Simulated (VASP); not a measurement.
Input:

```
BiCs3
1.0
    0.00000     4.75318     4.75318
    4.75318     0.00000     4.75318
    4.75318     4.75318     0.00000
Cs Bi
3 1
Direct
  0.25000   0.25000   0.25000
  0.75000   0.75000   0.75000
  0.50000   0.50000   0.50000
  0.00000   0.00000   0.00000
```

The numbers are results of PBE GGA, VASP's PBE PAW potentials (set 64) (plane waves; VASP), not measurements. Numerical set-up: 400 eV cut-off, Gaussian smearing of 0.050 eV, potentials Cs_sv Bi_d.

Unless said otherwise, spin-orbit coupling is left out, though it shifts the bands of the heavy elements here.

### Question
Predict the band gap (along the path) with the smallest direct gap where there is one.

### Answer

| Property | Value |
|---|---|
| band gap (along the path) | 0.20 eV |
| smallest direct gap (along the path) | 0.54 eV |

Total energies compare only between runs with the same potentials, cut-off and functional.

The structure comes from a computed database's Cs3Bi entry (Fm-3m); how it stands against other phases isn't given here. It was relaxed first.
